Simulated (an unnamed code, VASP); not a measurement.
# Cross-check of TaC (TaC strained to the junction's net) between VASP and the unnamed code

Aim: how closely do two programs agree when they are given the same cell, functional and k mesh? The cell is generated by rule, not measured, and may not be a known phase. The structure shown is the end of the unnamed-code relaxation below.

Calculated with the unnamed code; plane waves, with VASP 6.6.1 beside it; PBE.

## (1) The starting structure

Symmetry: R-3m, No. 166, trigonal system. Conventional cell: a = 3.217 Å, b = 3.217 Å, c = 7.663 Å, α = 90.00°, β = 90.00°, γ = 120.00°. Ta has 6 C at 2.25 Å nearest. Nearest to C lie 6 Ta at 2.25 Å. Farther neighbours are not listed.

Structure file:

```cif
data_structure
_symmetry_space_group_name_H-M 'P 1'
_symmetry_Int_Tables_number 1
_cell_length_a 3.2170
_cell_length_b 3.2170
_cell_length_c 7.6632
_cell_angle_alpha 90.000
_cell_angle_beta 90.000
_cell_angle_gamma 120.000
_cell_volume 68.68
loop_
_atom_site_label
_atom_site_type_symbol
_atom_site_fract_x
_atom_site_fract_y
_atom_site_fract_z
_atom_site_occupancy
Ta1 Ta 0.00000 0.00000 0.00000 1
Ta2 Ta 0.66667 0.33333 0.33333 1
Ta3 Ta 0.33333 0.66667 0.66667 1
C4 C 0.33333 0.66667 0.16667 1
C5 C 0.00000 0.00000 0.50000 1
C6 C 0.66667 0.33333 0.83333 1
```

## (2) the unnamed code: relaxation, PBE

The unnamed code runs on its default PAW (the set named soft_2) files.

This run makes the geometry at which the two programs are then compared.

The input, input.yaml:

```yaml
crystal:
  lattice:
    - [3.217, 0.0, 0.0]
    - [-1.6085, 2.786003724, 0.0]
    - [0.0, 0.0, 7.6752929987]
  atoms:
    - { symbol: Ta, position: [0.0, 0.0, 0.0] }
    - { symbol: C, position: [0.3333333333, 0.6666666667, 0.1666666667] }
    - { symbol: Ta, position: [0.6666666667, 0.3333333333, 0.3333333333] }
    - { symbol: C, position: [0.0, 0.0, 0.5] }
    - { symbol: Ta, position: [0.3333333333, 0.6666666667, 0.6666666667] }
    - { symbol: C, position: [0.6666666667, 0.3333333333, 0.8333333333] }
kpoints:
  mp_grid: { grid: [12, 12, 4] }
scf:
  occupations: { method: fermi_dirac, width: 0.1 }
  max_iter: 150
hamiltonian:
  xc: pbe
relax:
  f_tol: 0.01
  max_steps: 40
  cell: { fix: [a, b, angles] }
```

Command:

```
dft run input.yaml --threads 4 --pin off --max-ram 10240MiB --backend cpu --events-out ev --progress --plain --runs-dir out
```

Numbers of over 12 decimals in the logs are rounded to 6 here.

The log of the run:

```text
Engine: dft, aarch64-unknown-linux-gnu
Pseudopotentials: kind: paw
Pseudopotential: Ta, paw, valence charge 13, recommended cutoff 420 eV (normal), Ta.paw
Pseudopotential: C, paw, valence charge 4, recommended cutoff 420 eV (normal), C.paw
Functional definition: PBE
  parameter kappa = 0.804
  parameter beta = 0.066725
  exchange = pbe_x(kappa = kappa, mu = beta*pi^2/3)
  correlation = pbe_c(beta = beta)
Crystal: 6 atoms, lattice volume = 68.790 Å³
Basis set: ecut = 420 eV, 1369 PW (Γ), exchange–correlation on 48×48×108 points (8 copies of the dense FFT grid, shifted against one another)
Bands: 32, of which v1, the nominal top of the filled ones, is band 26 counted from 1 (25 counted from 0)
Symmetry: 36 space group operations
Space group: R-3m (ITA 166), of the structure as read, at distance tolerance 4.1e-5 Å
k-points: 69 of 576
Non-local potential: Ta, projectors of the file, l = 0: 3, l = 1: 2, l = 2: 2, l = 3: 1
Non-local potential: C, projectors of the file, l = 0: 2, l = 1: 2, l = 2: 1
PAW form: soft (Blöchl's): semilocal exchange-correlation on the pseudo side does not see the compensation charge
PAW one-centre angular grid: Ta, 590 points (default); XC on 64 Gauss nodes
PAW one-centre angular grid: C, 110 points (default); XC on 64 Gauss nodes
Initial density: superposition of atomic densities (neutral atoms: chi_scale 0, normalization atom), corrected by the library's trained network
Initial wavefunctions: pseudopotential atomic-orbital guess
Functional: x = pbe(κ = 0.804, μ = 0.219515), c = pbe(β = 0.066725)
SCF iter   1: F=—  HF=-30553.125399 eV  |F-HF|=—  |Δ(HF+E_count)|=         —  Δρ=2.26e-3  dr2=3.47e-3  ethr=1.77e-3  ⟨swp⟩=5.2  Hψ=8998  notcnv=0
preconditioner: auto → Kerker (q_TF=auto, 2.596 Å⁻¹)  [metal: Δε(μ)=0.003 eV  Ē_g=8.157 eV  σ=0.100 eV  W_gap=0.01  n_scr=24 (ndim 8)  ℏωp=23.3 eV  f_vac=0.000  D(μ)=1.77/eV (n_scr^D=4)]
SCF iter   2: F=—  HF=-30553.124693 eV  |F-HF|=—  |Δ(HF+E_count)|=   7.06e-4  Δρ=1.03e-3  dr2=4.15e-4  ethr=6.80e-6  ⟨swp⟩=2.0  Hψ=4259  notcnv=0
SCF iter   3: F=—  HF=-30553.124894 eV  |F-HF|=—  |Δ(HF+E_count)|=   2.00e-4  Δρ=3.79e-4  dr2=4.38e-5  ethr=8.14e-7  ⟨swp⟩=2.0  Hψ=3081  notcnv=0
SCF iter   4: F=—  HF=-30553.124965 eV  |F-HF|=—  |Δ(HF+E_count)|=   7.11e-5  Δρ=5.50e-5  dr2=2.05e-6  ethr=8.59e-8  ⟨swp⟩=2.1  Hψ=2900  notcnv=0
SCF iter   5: F=—  HF=-30553.124965 eV  |F-HF|=—  |Δ(HF+E_count)|=   2.40e-7  Δρ=1.62e-5  dr2=1.14e-7  ethr=4.01e-9  ⟨swp⟩=2.0  Hψ=3097  notcnv=0
SCF iter   6: F=-30553.124965 eV  HF=-30553.124965 eV  |F-HF|=4.85e-9  |Δ(HF+E_count)|=   2.06e-9  Δρ=4.24e-6  dr2=8.43e-9  ethr=1.96e-10  ⟨swp⟩=3.9  Hψ=6383  notcnv=0
SCF 1 converged in 6 iterations: F = -30553.124965 eV  dr2 = 8.43e-9
  greatest PAW one-centre occupation: 0.999 electrons in one spin orbital (limit 2), on the Ta atom at site 4 (counted from 0), in its partial waves of l = 0
relax step   1: F+E_penalty+E_count = -30553.12496487 eV  Δ(F+E_penalty+E_count) = +0.000e0 eV  max|allowed force component| = 8.027e-27 eV/Å  Δτ_max = 0.0000 Å  P = -6.965 GPa  Ω = 68.790 Å³  fix = [a, b, alpha, beta, gamma]  reactions: a -10.019, b -10.019 GPa  (6 SCF iters, dr2 threshold 1.00e-7 eV, accepted)
[...]
relax step   2: F+E_penalty+E_count = -30553.12521855 eV  Δ(F+E_penalty+E_count) = -2.537e-4 eV  max|allowed force component| = 6.385e-27 eV/Å  Δτ_max = 0.0000 Å  P = -5.875 GPa  Ω = 68.542 Å³  energy of the carried Pulay correction = +4.432e-4 eV  fix = [a, b, alpha, beta, gamma]  (4 SCF iters, dr2 threshold 6.00e-7 eV, rejected (line search))
[...]
relax step   3: F+E_penalty+E_count = -30553.12544960 eV  Δ(F+E_penalty+E_count) = -4.847e-4 eV  max|allowed force component| = 3.069e-28 eV/Å  Δτ_max = 0.0000 Å  P = -6.492 GPa  Ω = 68.682 Å³  energy of the carried Pulay correction = +1.933e-4 eV  fix = [a, b, alpha, beta, gamma]  reactions: a -9.736, b -9.736 GPa  (6 SCF iters, accepted)
[...]
relax step   4: F+E_penalty+E_count = -30553.12525068 eV  Δ(F+E_penalty+E_count) = +1.989e-4 eV  max|allowed force component| = 3.186e-28 eV/Å  Δτ_max = 0.0000 Å  P = -6.495 GPa  Ω = 68.682 Å³  fix = [a, b, alpha, beta, gamma]  reactions: a -9.738, b -9.738 GPa  stress off target by 9.92e-3 GPa on what of the cell is left free  SCF on the basis re-selected at this cell (its energy is not comparable with the rows above)  (3 SCF iters)
basis re-selected at this cell: Δ(F+E_penalty+E_count) = +1.989e-4 eV, ΔP = -0.003 GPa vs the last step (what re-selecting the basis moved, of the pressure what is left beyond the Pulay correction that the steps carried, after the strain that the cell walked since its last selection, with what the two solves' SCF thresholds leave and, on support functions, any second-order correction that the steps lacked; it is no m [...]
SCF converged after 3 iterations
Free energy (F): -30553.125251 eV
Harris-Foulkes:  -30553.125251 eV  (|F-HF|=5.46e-11)
Internal energy: -30553.065374 eV  (E = F + TS)
E sigma→0 (E₀):  -30553.095312 eV
Entropy (-TS):   -0.059876 eV (-9.979 meV/atom)
Fermi energy:    19.275788 eV
--- Per-component energies (eV) ---
  E_band       = -229.067307
  E_kinetic    = 1363.734513
  E_local      = -1722.167945  (includes V_loc(G=0)·N_el)
  E_nonlocal   = 121.433186
  E_hartree    = 580.492063
  E_xc         = -802.132590
  E_vxc        = -794.372322  (∫ρ·V_xc dr)
  E_paw        = -25486.791309  (= ΣΔE_a)
  E_vpaw       = -358.679205  (= ΣTr[D̂ρ^β])
  E_aug_tail   = 0.000485  (compensation charges beyond the density's cutoff)
  E_ewald      = -4607.633778
  E_smearing   = -0.059876  (= −TS)
  E_closure    = 0.000000  (closes the sum)
  Σ components = -30553.125251   (vs F -30553.125251, Δ=0.00e0)
--- Forces (eV/Å), atoms counted from 1 ---
  atom   1  Ta    -0.00000000     0.00000000     0.00000000
  atom   2  C      0.00000000     0.00000000     0.00000000
  atom   3  Ta     0.00000000     0.00000000     0.00000000
  atom   4  C      0.00000000     0.00000000     0.00000000
  atom   5  Ta    -0.00000000     0.00000000     0.00000000
  atom   6  C     -0.00000000     0.00000000     0.00000000
  max |Σ_I F_I| component: 9.13e-28 eV/Å
--- Stress (GPa, compression-positive) ---
       -9.737735       0.000000       0.000000
        0.000000      -9.737735      -0.000000
        0.000000      -0.000000      -0.009919
  P = ⅓ Tr σ = -6.4951 GPa (-64.951 kbar)
--- Relaxed structure (3 steps of the walk, 2 accepted, 1 SCFs on fresh bases) ---
  F+E_penalty+E_count = -30553.12525068 eV   max|allowed force component| = 3.186e-28 eV/Å   (the final SCF, on the basis selected at the relaxed cell)
  cell:  # Å, volume = 68.6821 Å³
    - [3.217000, 0, 0]
    - [-1.608500, 2.786004, 0]
    - [0, 0, 7.663210]
  atoms:
    - { symbol: Ta, position: [0, 0, 0] }
    - { symbol: C, position: [0.333333, 0.666667, 0.166667] }
    - { symbol: Ta, position: [0.666667, 0.333333, 0.333333] }
    - { symbol: C, position: [0, 0, 0.5] }
    - { symbol: Ta, position: [0.333333, 0.666667, 0.666667] }
    - { symbol: C, position: [0.666667, 0.333333, 0.833333] }
```

The job ended after 5.7 s (4 threads of Arm Neoverse V2, shared host; peak memory 0.44 GiB).

In the SCF lines HF is the Harris–Foulkes energy and dr2 the Hartree energy of the density residual, in eV; the loop may stop once dr2 is under the threshold and the program's other checks hold. Hψ counts applications of the Hamiltonian.

## (3) VASP: single point, PBE

The same cell, functional, mesh and smearing now go to VASP, with its own data sets.

Lines of VASP's logs that name or quote its potential files are left out.

The input, INCAR:

```
SYSTEM = TaC
PREC = Accurate
ENCUT = 600
EDIFF = 1E-06
NELM = 120
ISMEAR = -1
SIGMA = 0.1
LREAL = .FALSE.
ALGO = Normal
GGA = PE
NBANDS = 28
LASPH = .TRUE.
LORBIT = 11
LWAVE = .FALSE.
LCHARG = .FALSE.
ISIF = 2
GGA_COMPAT = .FALSE.
KPAR = 2
```

The input, POSCAR:

```
TaC
1.0
    3.2170000000      0.0000000000      0.0000000000
   -1.6085000000      2.7860037240      0.0000000000
    0.0000000000      0.0000000000      7.6632101253
Ta C
3 3
Direct
    0.0000000000      0.0000000000      0.0000000000
    0.6666666667      0.3333333333      0.3333333333
    0.3333333333      0.6666666667      0.6666666667
    0.3333333333      0.6666666667      0.1666666667
    0.0000000000      0.0000000000      0.5000000000
    0.6666666667      0.3333333333      0.8333333333
```

The input, KPOINTS:

```
Automatic mesh
0
Gamma
12 12 4
0 0 0
```

Potentials, in the order of the species: Ta_pv and C (PBE family, release 64).

Command:

```
mpirun -np 2 vasp_std
```

The log of the run:

```text
[banner, memory and clock lines left out]
running    2 mpi-ranks, on    1 nodes
 distrk:  each k-point on    1 cores,    2 groups
 distr:  one band on    1 cores,    1 groups

 POSCAR found type information on POSCAR TaC
 POSCAR found :  2 types and       6 ions
 LDA part: xc-table for (Slater+PW92), standard interpolation
 POSCAR, INCAR and KPOINTS ok, starting setup
 FFT: planning ... GRIDC
 FFT: planning ... GRID_SOFT
 FFT: planning ... GRID
 WAVECAR not read
 entering main loop
       N       E                     dE             d eps       ncg     rms          rms(c)
DAV:   1     0.410120711343E+03    0.41012E+03   -0.26508E+04  3864   0.182E+03
DAV:   2    -0.527171565844E+02   -0.46284E+03   -0.45222E+03  4408   0.487E+02
DAV:   3    -0.765519127153E+02   -0.23835E+02   -0.23325E+02  4840   0.960E+01
DAV:   4    -0.770564416861E+02   -0.50453E+00   -0.49428E+00  5000   0.128E+01
DAV:   5    -0.770656566232E+02   -0.92149E-02   -0.91707E-02  4984   0.147E+00    0.398E+01
DAV:   6    -0.667919875559E+02    0.10274E+02   -0.61511E+01  4604   0.376E+01    0.158E+01
DAV:   7    -0.666324779769E+02    0.15951E+00   -0.19105E+00  4604   0.756E+00    0.765E+00
DAV:   8    -0.665899395018E+02    0.42538E-01   -0.15342E-01  4604   0.243E+00    0.622E-01
DAV:   9    -0.665861323272E+02    0.38072E-02   -0.49570E-02  5424   0.895E-01    0.257E-01
DAV:  10    -0.665853412474E+02    0.79108E-03   -0.11391E-02  4836   0.610E-01    0.954E-02
DAV:  11    -0.665852159997E+02    0.12525E-03   -0.42521E-04  5028   0.130E-01    0.359E-02
DAV:  12    -0.665851915257E+02    0.24474E-04   -0.22911E-04  4992   0.800E-02    0.148E-02
DAV:  13    -0.665851896641E+02    0.18616E-05   -0.91111E-06  4552   0.184E-02    0.367E-03
DAV:  14    -0.665851895997E+02    0.64411E-07   -0.24132E-07  2700   0.387E-03
   1 F= -.66585190E+02 E0= -.66555237E+02  d E =-.599054E-01
```

Hardware: 2 MPI ranks of AMD EPYC 9R45 (Zen 5), shared host.

OUTCAR, selected parts (step 3):

```text
ion  position               nearest neighbor table
   1  0.000  0.000  0.000-   4 2.25   6 2.25   6 2.25   4 2.25   6 2.25   4 2.25   2 3.16   3 3.16
                             3 3.16   2 3.16   2 3.16   3 3.16
   2  0.667  0.333  0.333-   4 2.25   4 2.25   5 2.25   4 2.25   5 2.25   5 2.25   1 3.16   1 3.16
                             1 3.16   3 3.16   3 3.16   3 3.16
   3  0.333  0.667  0.667-   6 2.25   6 2.25   5 2.25   6 2.25   5 2.25   5 2.25   1 3.16   1 3.16
                             1 3.16   2 3.16   2 3.16   2 3.16
   4  0.333  0.667  0.167-   2 2.25   2 2.25   1 2.25   2 2.25   1 2.25   1 2.25
   5  0.000  0.000  0.500-   2 2.25   3 2.25   2 2.25   3 2.25   2 2.25   3 2.25
   6  0.667  0.333  0.833-   3 2.25   3 2.25   1 2.25   3 2.25   1 2.25   1 2.25

  LATTYP: Found a hexagonal cell.
 ALAT       =     3.2170000000
 C/A-ratio  =     2.3820982671

 Subroutine GETGRP returns: Found 12 space group operations
 (whereof 12 operations were pure point group operations)

The static configuration has the point symmetry D_3d.

 Found     69 irreducible k-points:

   k-points           NKPTS =     69   k-points in BZ     NKDIM =     69   number of bands    NBANDS=     28

   dimension x,y,z NGX =    28 NGY =   28 NGZ =   64
   dimension x,y,z NGXF=    56 NGYF=   56 NGZF=  128

   ENCUT  =  600.0 eV  44.10 Ry    6.64 a.u.   6.43  6.43 15.31*2*pi/ulx,y,z

   NELECT =      45.0000    total number of electrons

 k-points in reciprocal lattice and weights: Automatic mesh
   0.00000000  0.00000000  0.00000000       0.002
   0.08333333  0.00000000  0.00000000       0.010
   0.16666667 -0.00000000  0.00000000       0.010
   0.25000000  0.00000000  0.00000000       0.010
   0.33333333  0.00000000  0.00000000       0.010
   0.41666667  0.00000000  0.00000000       0.010
   0.50000000  0.00000000  0.00000000       0.005
   0.08333333  0.08333333  0.00000000       0.010
   0.16666667  0.08333333  0.00000000       0.021
[...]
0.33333333  0.25000000  0.50000000       0.021
   0.33333333  0.33333333  0.50000000       0.003

 average (electrostatic) potential at core
       1 -35.7349       2 -35.7349       3 -35.7349       4 -47.0610       5 -47.0610
       6 -47.0610

 E-fermi :   8.0437

 k-point     1 :       0.0000    0.0000    0.0000
  band No.  band energies     occupation
    ...
     20       6.6320      2.00000
     21       7.0338      1.99992
     22       7.5203      1.98939
     23       7.5203      1.98939
     24       7.7283      1.91812
     25       8.6709      0.00377
     26       8.6709      0.00377
     27       9.4038      0.00000
     28       9.4039      0.00000

 k-point     2 :       0.0833    0.0000    0.0000
  band No.  band energies     occupation
    ...
     20       6.1851      2.00000
     21       6.3742      2.00000
     22       7.1291      1.99979
     23       7.5820      1.98043
     24       8.1301      0.59320
     25       8.3911      0.06013
     26       8.9662      0.00020
     27       9.3307      0.00001
     28       9.3627      0.00000

 k-point     3 :       0.1667   -0.0000    0.0000
  band No.  band energies     occupation
    ...
     20       5.2263      2.00000
     21       5.3682      2.00000
     22       7.2698      1.99913
     23       7.4433      1.99507
     24       8.0342      1.04753
     25       8.8138      0.00090
     26       8.8175      0.00087
     27       9.9050      0.00000
     28      10.6135      0.00000

  Total       -3.9441217     -3.9441217      0.2121117      0.0000000      0.0000000      0.0000000
  in kB      -92.0062655    -92.0062655      4.9480239      0.0000000      0.0000000      0.0000000
  external PRESSURE =     -59.6881690 kB  Pullay stress =       0.0000000 kB

  energy-cutoff  :      600.00
  volume of cell :       68.68
      direct lattice vectors                 reciprocal lattice vectors
     3.217000000  0.000000000  0.000000000     0.310848617  0.179468533  0.000000000
    -1.608500000  2.786003724  0.000000000     0.000000000  0.358937065  0.000000000
     0.000000000  0.000000000  7.663210125     0.000000000  0.000000000  0.130493616

 POSITION                                       TOTAL-FORCE (eV/Angst)
 -----------------------------------------------------------------------------------
      0.00000      0.00000      0.00000         0.000000     -0.000000     -0.000000
      1.60850      0.92867      2.55440        -0.000000     -0.000000      0.000000
     -0.00000      1.85734      5.10881         0.000000     -0.000000     -0.000000
     -0.00000      1.85734      1.27720        -0.000000     -0.000000     -0.000000
      0.00000      0.00000      3.83161         0.000000     -0.000000     -0.000000
      1.60850      0.92867      6.38601         0.000000      0.000000      0.000000
 -----------------------------------------------------------------------------------
    total drift:                               -0.000000      0.000000      0.000000

  FREE ENERGIE OF THE ION-ELECTRON SYSTEM (eV)
  ---------------------------------------------------
  free  energy   TOTEN  =       -66.5851895997 eV

  energy  without entropy=      -66.5252842133  energy(sigma->0) =      -66.55523691

 total charge
# of ion       s       p       d       tot
------------------------------------------
    1        0.293   6.253   2.337   8.883
    2        0.293   6.253   2.337   8.883
    3        0.293   6.253   2.337   8.883
    4        0.859   1.560   0.000   2.419
    5        0.859   1.560   0.000   2.419
    6        0.859   1.560   0.000   2.419
--------------------------------------------------
tot          3.457  23.438   7.012  33.907

[... 3 further parts left out ...]
```

This run has no spin polarisation. Its electron count is odd, so without a moment it is a metal by construction.

## (4) Side by side

Known differences besides the potentials themselves: the data sets hold 51 valence electrons in the unnamed code (on its default PAW (the set named soft_2) files) and 45 in VASP; the cutoff is 420 eV in the unnamed code and 600 eV in VASP; the unnamed code's pressure holds a Pulay correction, VASP's none. Total energies have different zeros and are not compared.

Compared:

```tsv
quantity	unnamed code	VASP	difference
pressure (GPa)	-6.50	-5.97	-0.53
```

## (5) Outcome

```json
{
  "difference in pressure (single point, PBE)": "-0.53 GPa"
}
```

In words: The difference in pressure is -0.53 GPa (single point, PBE), within the 1 GPa picked in this series as the mark of a large difference. The data sets hold unlike numbers of valence electrons (51 in the unnamed code and 45 in VASP), so part of the differences may come from the potentials. Such differences can come from data sets, numerical settings and the points named under the comparisons, not from the functional's error against experiment.

[Lines on the potential files, build, host, timing and source positions are cut from VASP's logs without a mark.]

[Logs are printed without paths, hosts, clocks, repeated set-up lines and the standing remarks that a program may print on its own settings, such as how far it seeks lower states.]

[Hosts, paths, dates, database ids (printed as entryN), source tags and the programs' standing remarks are cut or masked in the printed files.]

[VASP runs that did not converge can be left out without a line of their own.]
